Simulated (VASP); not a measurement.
Input:

```
CELL_PARAMETERS angstrom
      0.00000     5.42710     5.42710
      5.42710     0.00000     5.42710
      5.42710     5.42710     0.00000
ATOMIC_POSITIONS crystal
  Cd 0.00000 0.00000 0.00000
  Cd 0.25000 0.25000 0.25000
  In 0.62500 0.12500 0.62500
  In 0.12500 0.62500 0.62500
  In 0.62500 0.62500 0.12500
  In 0.62500 0.62500 0.62500
  S  0.38440 0.84680 0.38440
  S  0.40320 0.86560 0.86560
  S  0.38440 0.38440 0.84680
  S  0.86560 0.40320 0.86560
  S  0.38440 0.38440 0.38440
  S  0.86560 0.86560 0.86560
  S  0.84680 0.38440 0.38440
  S  0.86560 0.86560 0.40320
```

Method: PBEsol GGA, VASP's PBE PAW potentials (set 64) (plane waves; VASP). Numerical set-up: LREAL = Auto, 400 eV cut-off, 4×4×4 Γ-centred mesh, tetrahedra with Blöchl corrections, potentials Cd In_d S.

The cores are frozen, which limits the accuracy of field gradients.

Problem. Give the principal components of the electric field gradient (V/Å²) and the asymmetry η at each nucleus.

Solution. 
```tsv
atom	Vxx	Vyy	Vzz	η
Cd1	0.0	0.0	0.0	-
Cd2	0.0	0.0	0.0	-
In3	10.9	10.9	-21.8	0.00
In4	10.9	10.9	-21.8	0.00
In5	10.9	10.9	-21.8	0.00
In6	10.9	10.9	-21.8	0.00
S7	-12.6	-12.6	25.2	0.00
S8	-12.6	-12.6	25.2	0.00
S9	-12.6	-12.6	25.2	0.00
S10	-12.6	-12.6	25.2	0.00
S11	-12.6	-12.6	25.2	0.00
S12	-12.6	-12.6	25.2	0.00
S13	-12.6	-12.6	25.2	0.00
S14	-12.6	-12.6	25.2	0.00
```

The compound is CdIn2S4 in the spinel structure. It was relaxed first.
